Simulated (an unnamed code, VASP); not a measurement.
# Cross-check of GaAs (GaAs(110)) between VASP and the unnamed code

Wanted: the spread between two codes on one cell, functional and k mesh. The structure shown is the end of the VASP relaxation below.

Program: the unnamed code. Level of theory: plane waves, with VASP 6.6.1 beside it; single point at PBE and band structure at PBE. Results are calculated unless marked as measured.

**1. The structure**

The cell holds 18 atoms: 9 Ga and 9 As. Its edges and angles: a = 4.155 Å, b = 5.876 Å, c = 32.152 Å, α = 90.0°, β = 90.0°, γ = 90.0°. It derives from GaAs. As first built, before any earlier steps moved the atoms: 9 layers, strained by +2 % in the plane. Vacuum lies along c.

**2. VASP: relaxation, PBE**

This run makes the geometry at which the two programs are then compared.

Lines of VASP's logs that name or quote its potential files are left out.

Contents of INCAR:

```
SYSTEM = GaAs
PREC = Normal
ENCUT = 320
EDIFF = 1E-05
NELM = 120
ISMEAR = 0
SIGMA = 0.03
LREAL = Auto
ALGO = Fast
GGA = PE
NBANDS = 54
LORBIT = 11
LWAVE = .FALSE.
LCHARG = .FALSE.
KPAR = 2
NCORE = 2
IBRION = 2
NSW = 60
ISIF = 2
EDIFFG = -0.03
POTIM = 0.4
MAXMIX = 40
IDIPOL = 3
LDIPOL = .TRUE.
DIPOL = 0.5 0.5 0.5
```

Contents of POSCAR:

```
GaAs
1.0
    4.1549222447      0.0000000000      0.0000000000
    0.0000000000      5.8759473891      0.0000000000
    0.0000000000      0.0000000000     32.1518438136
Ga As
9 9
Direct
    0.0000000000      0.0000000000      0.2488193200
    0.5000000000      0.5000000000      0.3116144900
    0.0000000000      0.0000000000      0.3744096600
    0.5000000000      0.5000000000      0.4372048300
    0.0000000000      0.0000000000      0.5000000000
    0.5000000000      0.5000000000      0.5627951700
    0.0000000000      0.0000000000      0.6255903400
    0.5000000000      0.5000000000      0.6883855100
    0.0000000000      0.0000000000      0.7511806800
    0.0000000000      0.7500000000      0.3116144900
    0.5000000000      0.2500000000      0.2488193200
    0.0000000000      0.7500000000      0.4372048300
    0.5000000000      0.2500000000      0.3744096600
    0.0000000000      0.7500000000      0.5627951700
    0.5000000000      0.2500000000      0.5000000000
    0.0000000000      0.7500000000      0.6883855100
    0.5000000000      0.2500000000      0.6255903400
    0.5000000000      0.2500000000      0.7511806800
```

Contents of KPOINTS:

```
Automatic mesh
0
Gamma
6 4 1
0 0 0
```

PAW data sets: Ga and As (PBE family, release 64).

Run with:

```
$ mpirun -np 4 vasp_std
```

Numbers of over 12 decimals in the logs are rounded to 6 here.

The program printed:

```text
[banner, memory and clock lines left out]
running    4 mpi-ranks, on    1 nodes
 distrk:  each k-point on    2 cores,    2 groups
 distr:  one band on    2 cores,    1 groups

 POSCAR found type information on POSCAR GaAs
 POSCAR found :  2 types and      18 ions
 LDA part: xc-table for (Slater+PW92), standard interpolation
 POSCAR, INCAR and KPOINTS ok, starting setup
 FFT: planning ... GRIDC
 FFT: planning ... GRID_SOFT
 FFT: planning ... GRID
 WAVECAR not read
 entering main loop
       N       E                     dE             d eps       ncg     rms          rms(c)
DAV:   1     0.303555004436E+03    0.30356E+03   -0.18315E+04  1296   0.684E+02
DAV:   2    -0.354722863920E+02   -0.33903E+03   -0.32716E+03  1700   0.147E+02
DAV:   3    -0.718638258826E+02   -0.36392E+02   -0.35891E+02  1600   0.503E+01
DAV:   4    -0.732669231447E+02   -0.14031E+01   -0.13983E+01  1688   0.111E+01
DAV:   5    -0.733130567902E+02   -0.46134E-01   -0.46108E-01  1688   0.192E+00    0.103E+01
RMM:   6    -0.715255502531E+02    0.17875E+01   -0.21224E+00  1296   0.310E+00    0.588E+00
RMM:   7    -0.713010132871E+02    0.22454E+00   -0.25794E+00  1296   0.336E+00    0.155E+00
RMM:   8    -0.712630315234E+02    0.37982E-01   -0.42203E-01  1296   0.169E+00    0.538E-01
RMM:   9    -0.712412407179E+02    0.21791E-01   -0.30033E-02  1313   0.549E-01    0.218E-01
RMM:  10    -0.712416644177E+02   -0.42370E-03   -0.19072E-02  1332   0.311E-01    0.119E-01
RMM:  11    -0.712424813491E+02   -0.81693E-03   -0.31220E-03  1305   0.160E-01    0.568E-02
RMM:  12    -0.712429328745E+02   -0.45153E-03   -0.10734E-03  1349   0.898E-02    0.507E-02
RMM:  13    -0.712430798106E+02   -0.14694E-03   -0.88079E-04  1305   0.622E-02    0.176E-02
RMM:  14    -0.712432690448E+02   -0.18923E-03   -0.20881E-04  1302   0.313E-02    0.122E-02
RMM:  15    -0.712434102249E+02   -0.14118E-03   -0.41753E-05  1034   0.167E-02    0.737E-03
RMM:  16    -0.712434519137E+02   -0.41689E-04   -0.23573E-05   926   0.106E-02    0.260E-03
RMM:  17    -0.712434853426E+02   -0.33429E-04   -0.12146E-05   895   0.628E-03    0.199E-03
RMM:  18    -0.712435060140E+02   -0.20671E-04   -0.35919E-06   666   0.352E-03    0.145E-03
RMM:  19    -0.712435486518E+02   -0.42638E-04   -0.35091E-06   690   0.354E-03    0.139E-03
RMM:  20    -0.712435588224E+02   -0.10171E-04   -0.37375E-07   463   0.217E-03    0.878E-04
RMM:  21    -0.712435695859E+02   -0.10764E-04   -0.50246E-07   467   0.220E-03    0.259E-04
RMM:  22    -0.712435702036E+02   -0.61770E-06   -0.38777E-08   419   0.201E-03
   1 F= -.71243570E+02 E0= -.71243460E+02  d E =-.712436E+02
[... from here on, the cycles between the ionic steps are left out ...]
   2 F= -.71655257E+02 E0= -.71655257E+02  d E =-.411687E+00
   6 F= -.72646068E+02 E0= -.72646068E+02  d E =-.886358E-01
   7 F= -.72646267E+02 E0= -.72646267E+02  d E =-.888346E-01
   8 F= -.72662485E+02 E0= -.72662485E+02  d E =-.162178E-01
   9 F= -.72667005E+02 E0= -.72667005E+02  d E =-.207376E-01
  10 F= -.72677293E+02 E0= -.72677293E+02  d E =-.102886E-01
  11 F= -.72678266E+02 E0= -.72678266E+02  d E =-.112611E-01
  12 F= -.72682455E+02 E0= -.72682455E+02  d E =-.418930E-02
  13 F= -.72682908E+02 E0= -.72682908E+02  d E =-.464244E-02
  14 F= -.72684835E+02 E0= -.72684835E+02  d E =-.192657E-02
  15 F= -.72685279E+02 E0= -.72685279E+02  d E =-.237103E-02
 curvature:  -3.58 expect dE=-0.264E-02 dE for cont linesearch -0.113E-04
 trial: gam= 0.58409 g(F)=  0.737E-03 g(S)=  0.000E+00 ort = 0.693E-04 (trialstep = 0.302E+01)
 search vector abs. value=  0.133E-02
 bond charge predicted
       N       E                     dE             d eps       ncg     rms          rms(c)
DAV:   1    -0.726863632687E+02   -0.10908E-02   -0.12586E-01  1296   0.103E+00    0.101E-01
RMM:   2    -0.726869327452E+02   -0.56948E-03   -0.72936E-03  1296   0.242E-01    0.504E-02
RMM:   3    -0.726870106337E+02   -0.77889E-04   -0.10098E-03  1299   0.994E-02    0.311E-02
RMM:   4    -0.726870101066E+02    0.52709E-06   -0.23361E-04  1323   0.464E-02    0.167E-02
RMM:   5    -0.726870473628E+02   -0.37256E-04   -0.83069E-05  1249   0.254E-02    0.789E-03
RMM:   6    -0.726870718570E+02   -0.24494E-04   -0.18514E-05   923   0.122E-02    0.526E-03
RMM:   7    -0.726870739905E+02   -0.21334E-05   -0.48716E-06   859   0.632E-03
  16 F= -.72687074E+02 E0= -.72687074E+02  d E =-.179467E-02
 trial-energy change:   -0.001795  1 .order   -0.001760   -0.002348   -0.001172
 step:   6.0272(harm=  6.0272)  dis= 0.01492  next Energy=   -72.687622 (dE=-0.234E-02)
 reached required accuracy - stopping structural energy minimisation
```

OUTCAR, selected parts (step 2):

```text
ion  position               nearest neighbor table
   1  0.000  0.000  0.249-  10 2.50  11 2.54  11 2.54
   2  0.500  0.500  0.312-  11 2.50  13 2.50  10 2.54  10 2.54
   3  0.000  0.000  0.374-  10 2.50  12 2.50  13 2.54  13 2.54
   4  0.500  0.500  0.437-  13 2.50  15 2.50  12 2.54  12 2.54
   5  0.000  0.000  0.500-  12 2.50  14 2.50  15 2.54  15 2.54
   6  0.500  0.500  0.563-  15 2.50  17 2.50  14 2.54  14 2.54
   7  0.000  0.000  0.626-  14 2.50  16 2.50  17 2.54  17 2.54
   8  0.500  0.500  0.688-  18 2.50  17 2.50  16 2.54  16 2.54
   9  0.000  0.000  0.751-  16 2.50  18 2.54  18 2.54
  10  0.000  0.750  0.312-   1 2.50   3 2.50   2 2.54   2 2.54
  11  0.500  0.250  0.249-   2 2.50   1 2.54   1 2.54
  12  0.000  0.750  0.437-   3 2.50   5 2.50   4 2.54   4 2.54
  13  0.500  0.250  0.374-   2 2.50   4 2.50   3 2.54   3 2.54
  14  0.000  0.750  0.563-   5 2.50   7 2.50   6 2.54   6 2.54
  15  0.500  0.250  0.500-   4 2.50   6 2.50   5 2.54   5 2.54
  16  0.000  0.750  0.688-   9 2.50   7 2.50   8 2.54   8 2.54
  17  0.500  0.250  0.626-   6 2.50   8 2.50   7 2.54   7 2.54
  18  0.500  0.250  0.751-   8 2.50   9 2.54   9 2.54

  LATTYP: Found a simple orthorhombic cell.
 ALAT       =     4.1549222447
 B/A-ratio  =     1.4142135624
 C/A-ratio  =     7.7382540322

 Subroutine GETGRP returns: Found  4 space group operations
 (whereof  4 operations were pure point group operations)

The static configuration has the point symmetry C_2v.

 Found     12 irreducible k-points:

   k-points           NKPTS =     12   k-points in BZ     NKDIM =     12   number of bands    NBANDS=     54

   dimension x,y,z NGX =    18 NGY =   28 NGZ =  144
   dimension x,y,z NGXF=    36 NGYF=   56 NGZF=  288

   ENCUT  =  320.0 eV  23.52 Ry    4.85 a.u.   6.06  8.57 46.90*2*pi/ulx,y,z

   NELECT =      72.0000    total number of electrons

 k-points in reciprocal lattice and weights: Automatic mesh
   0.00000000  0.00000000  0.00000000       0.042
   0.16666667  0.00000000  0.00000000       0.083
   0.33333333  0.00000000  0.00000000       0.083
   0.50000000  0.00000000  0.00000000       0.042
   0.00000000  0.25000000  0.00000000       0.083
   0.16666667  0.25000000  0.00000000       0.167
   0.33333333  0.25000000  0.00000000       0.167
   0.50000000  0.25000000  0.00000000       0.083
   0.00000000  0.50000000  0.00000000       0.042
   0.16666667  0.50000000  0.00000000       0.083
   0.33333333  0.50000000  0.00000000       0.083
   0.50000000  0.50000000  0.00000000       0.042

 dipolmoment           0.000000      0.000000     -0.000000 electrons x Angstroem

 average (electrostatic) potential at core
       1 -18.5238       2 -18.2989       3 -18.3473       4 -18.3360       5 -18.3441
       6 -18.3360       7 -18.3473       8 -18.2989       9 -18.5238      10 -55.1679
      11 -54.8401      12 -55.1619      13 -55.1261      14 -55.1619      15 -55.1389
      16 -55.1679      17 -55.1261      18 -54.8401

 E-fermi :  -0.9309

 k-point     1 :       0.0000    0.0000    0.0000
  band No.  band energies     occupation
    ...
     32      -1.3537      2.00000
     33      -1.2299      2.00000
     34      -1.2125      2.00000
     35      -1.1572      2.00000
     36      -1.0646      2.00000
     37      -0.5130      0.00000
     38       0.2673      0.00000
     39       0.4642      0.00000
     40       0.5541      0.00000
     41       0.7070      0.00000
    ...

 k-point     2 :       0.1667    0.0000    0.0000
  band No.  band energies     occupation
    ...
     32      -2.1116      2.00000
     33      -1.8627      2.00000
     34      -1.7970      2.00000
     35      -1.5610      2.00000
     36      -1.2666      2.00000
     37       0.6511      0.00000
     38       1.0298      0.00000
     39       1.1287      0.00000
     40       1.4641      0.00000
     41       1.4748      0.00000
    ...

 k-point     3 :       0.3333    0.0000    0.0000
  band No.  band energies     occupation
    ...
     32      -2.6067      2.00000
     33      -2.4734      2.00000
     34      -2.1671      2.00000
     35      -1.8758      2.00000
     36      -1.5214      2.00000
     37       0.3800      0.00000
     38       0.5314      0.00000
     39       0.8342      0.00000
     40       1.1413      0.00000
     41       1.2496      0.00000
    ...

  Total       -9.4404724     -6.0017728     -0.9870443      0.0000000      0.0000000      0.0000000
  in kB      -19.2689311    -12.2502076     -2.0146544      0.0000000      0.0000000      0.0000000
  external PRESSURE =     -11.1779311 kB  Pullay stress =       0.0000000 kB

  energy-cutoff  :      320.00
  volume of cell :      784.96
      direct lattice vectors                 reciprocal lattice vectors
     4.154922245  0.000000000  0.000000000     0.240678391  0.000000000  0.000000000
     0.000000000  5.875947389  0.000000000     0.000000000  0.170185322  0.000000000
     0.000000000  0.000000000 32.151843814     0.000000000  0.000000000  0.031102415

 POSITION                                       TOTAL-FORCE (eV/Angst)
 -----------------------------------------------------------------------------------
      0.00000      0.33933      8.46302         0.000000      0.007723      0.004714
      2.07746      2.84612      9.91196         0.000000      0.010943      0.010452
      0.00000      5.83527     12.03784        -0.000000     -0.006381     -0.000865
      2.07746      2.90688     14.03117         0.000000     -0.014508      0.017418
      0.00000      5.86038     16.07592         0.000000     -0.014447      0.000000
      2.07746      2.90688     18.12067         0.000000     -0.014508     -0.017418
      4.15492      5.83527     20.11400         0.000000     -0.006381      0.000865
      2.07746      2.84612     22.23988        -0.000000      0.010943     -0.010452
      0.00000      0.33933     23.68882         0.000000      0.007723     -0.004714
      0.00000      4.29754     10.01533         0.000000     -0.002803      0.013263
      2.07746      1.52686      7.76848         0.000000      0.013721      0.015595
      4.15492      4.35872     14.05754         0.000000     -0.011172      0.010056
      2.07746      1.41708     12.00140         0.000000      0.021833      0.011006
      4.15492      4.35872     18.09431         0.000000     -0.011172     -0.010056
      2.07746      1.43652     16.07592         0.000000     -0.024264      0.000000
      0.00000      4.29754     22.13652         0.000000     -0.002803     -0.013263
      2.07746      1.41708     20.15045         0.000000      0.021833     -0.011006
      2.07746      1.52686     24.38337         0.000000      0.013721     -0.015595
 -----------------------------------------------------------------------------------
    total drift:                                0.000000      0.050340      0.000008

  FREE ENERGIE OF THE ION-ELECTRON SYSTEM (eV)
  ---------------------------------------------------
  free  energy   TOTEN  =       -72.6870739905 eV

  energy  without entropy=      -72.6870739905  energy(sigma->0) =      -72.68707399

 reached required accuracy - stopping structural energy minimisation

 vacuum level on the upper side and lower side of the slab         3.851         3.851

 total charge
# of ion       s       p       d       tot
------------------------------------------
    1        1.154   0.940   0.090   2.183
    2        1.082   1.062   0.115   2.259
    3        1.084   1.067   0.111   2.263
    4        1.085   1.066   0.112   2.263
    5        1.084   1.069   0.113   2.265
    6        1.085   1.066   0.112   2.263
    7        1.084   1.067   0.111   2.263
    8        1.082   1.062   0.115   2.259
    9        1.154   0.940   0.090   2.183
   10        1.223   1.535   0.024   2.782
   11        1.265   1.453   0.021   2.738
   12        1.220   1.536   0.024   2.780
   13        1.222   1.530   0.023   2.775
   14        1.220   1.536   0.024   2.780
   15        1.220   1.535   0.023   2.778
   16        1.223   1.535   0.024   2.782
   17        1.222   1.530   0.023   2.775
   18        1.265   1.453   0.021   2.738
--------------------------------------------------
tot         20.973  22.983   1.176  45.132

[... 3 further parts left out ...]
```

CONTCAR:

```
GaAs
   1.00000000000000
     4.1549222446999998    0.0000000000000000    0.0000000000000000
     0.0000000000000000    5.8759473891000003    0.0000000000000000
     0.0000000000000000    0.0000000000000000   32.1518438136000029
  Ga              As
     9     9
Direct
     0.0000000000000000    0.0577497806661995    0.2632204430195737
     0.5000000000000000    0.4843683324851802    0.3082859638807363
     0.0000000000000000    0.9930770182302661    0.3744059090798301
     0.5000000000000000    0.4947087696905152    0.4364033763718329
     0.0000000000000000    0.9973500076363222    0.5000000000000000
     0.5000000000000000    0.4947087696905152    0.5635966236281672
     1.0000000000000000    0.9930770182302661    0.6255940909201699
     0.5000000000000000    0.4843683324851802    0.6917140361192636
     0.0000000000000000    0.0577497806661995    0.7367795569804262
     0.0000000000000000    0.7313785411887513    0.3115008012671280
     0.5000000000000000    0.2598483475105877    0.2416183464077122
     1.0000000000000000    0.7417905527947262    0.4372233352805461
     0.5000000000000000    0.2411667067198435    0.3732724529349526
     1.0000000000000000    0.7417905527947262    0.5627766647194540
     0.5000000000000000    0.2444738937915386    0.5000000000000000
     0.0000000000000000    0.7313785411887513    0.6884991987328718
     0.5000000000000000    0.2411667067198435    0.6267275470650474
     0.5000000000000000    0.2598483475105877    0.7583816535922876
```

(Part 1 of 3 ends here.)

[Lines on the potential files, build, host, timing and source positions are cut from VASP's logs without a mark.]

[Logs are printed without paths, hosts, clocks, repeated set-up lines and the standing remarks that a program may print on its own settings, such as how far it seeks lower states.]

[Hosts, paths, dates, database ids (printed as entryN), source tags and the programs' standing remarks are cut or masked in the printed files.]
